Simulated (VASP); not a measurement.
A 63-atom supercell of BN (zinc blende) holds B vacancy in charge state -2. Its energy is computed twice, with the total moment held at 1 and at 3 μB, each time at fixed atomic positions from a PBE relaxation; the atoms aren't relaxed again with HSE06. Computed with HSE06 screened hybrid, VASP's PBE PAW potentials (set 64) (plane waves; VASP). Settings: PREC = Normal, LREAL = Auto, ISYM = 0, NELECT = 255.0, EDIFF = 1E-5, 400 eV cut-off, 1×1×1 Γ-centred mesh, Gaussian smearing of 0.050 eV, potentials B N.

The cell is charged, with a uniform compensating background. The supercell is sampled at Γ alone, which is coarse: total energies, pressure and levels can be off, energies of defects by several tenths of an eV.

### Question
Which spin state lies lower, and by how much?

### Answer
The state with 1 μB lies lower, by 3.42 eV.

The cell is a supercell with a defect, built from BN (zinc blende). The cell's shape comes from a PBE relaxation.
